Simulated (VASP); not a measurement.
# Nb$_{3}$ZrC$_{4}$ (ordered alloy cell): computed properties

Calculation: PBEsol GGA, VASP's PBE PAW potentials (set 64) (plane waves; VASP).

```yaml
space_group: Cmmm (65)
cell: a = 6.379 Å, b = 8.986 Å, c = 3.177 Å, α = β = γ = 90.00°
volume_per_atom: 11.38 Å³/atom
band gap (over mesh and band path): none (metal, semimetal or under 0.01 eV)
density: 7.62 g/cm³
```

Nb3ZrC4 is taken in the orthorhombic space group Cmmm (No. 65), Pearson symbol oS16. Cell: a = 6.379 Å, b = 8.986 Å, c = 3.177 Å, α = 90.00°, β = 90.00°, γ = 90.00°. Zr on 2a has 6 C at 2.279–2.284 Å and 10 Nb at 3.180–3.189 Å and 2 Zr at 3.177 Å. C1 on 4i is surrounded by 5 Nb at 2.214–2.251 Å and 1 Zr at 2.279 Å (octahedral). C2 on 4h is coordinated by 4 Nb at 2.218–2.247 Å and 2 Zr at 2.284 Å (octahedral). Nb1 on 4f sees 6 C at 2.247–2.251 Å and 8 Nb at 3.177–3.189 Å and 4 Zr at 3.180 Å. Nb2 on 2b sees 6 C at 2.214–2.218 Å and 10 Nb at 3.177–3.180 Å and 2 Zr at 3.189 Å. (Neighbours: up to the widest gap in distance over summed covalent radii, below 1.35, at either atom; nearest metal-metal contacts are included.)
(The calculation used a cell of 8 atoms; values per cell refer to that cell.)

The structure was generated: Nb3ZrC4 was put into an ordered model structure (Cmmm), which need not be its known phase. It was relaxed first. Symmetry was kept, so distortions that lower it aren't found. The electron count is odd and the run is not spin-polarised, which forces a metal.
